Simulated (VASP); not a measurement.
PtS2 (1T layered): the band gap from VASP (plane waves, PAW) at several levels of theory. Gaps are without spin-orbit coupling. Each level names its cell: its own relaxed one, PBE's, or the starting one. A gap is the smallest over the k-mesh and a band path; hybrids may have named points in place of the path, and GW has the mesh alone. Without a dispersion term in the relaxation, distances and binding between the weakly bound layers, chains or molecules are unreliable, and so is what depends on them.

| level | band gap (eV) |
|---|---|
| LDA (own cell) | 0 (metallic) |
| PBE (own cell) [volume +22 % from the start] | 1.35 |
| PBEsol (own cell) | 0.31 |
| revPBE (own cell) [volume +53 % from the start] | 1.71 |
| optB86b-vdW (own cell) | 0.31 |
| vdW-DF2 (own cell) | 0.81 |
| vdW-DF-cx (own cell) | 0.02 |
| MS2 (own cell) | 1.56 |
| SCAN (own cell) | 1.47 |
| r2SCAN (own cell) | 1.36 |

The cell of the LDA (own cell) run:

```
PtS2
1.0
    1.77991    -3.08289     0.00000
    1.77991     3.08289     0.00000
    0.00000     0.00000     4.54688
Pt S
1 2
Direct
  0.00000   0.00000   0.00000
  0.33333   0.66667   0.26166
  0.66667   0.33333   0.73834
```

Only levels that ran to the end are used. Left out are those held back, those with too coarse a band path, GW runs whose mesh misses a band edge, hybrids' fits of cells that aren't cubic and levels without matching references; a question may draw on a part of the rest.

The compound is PtS2 in the 1T layered structure.
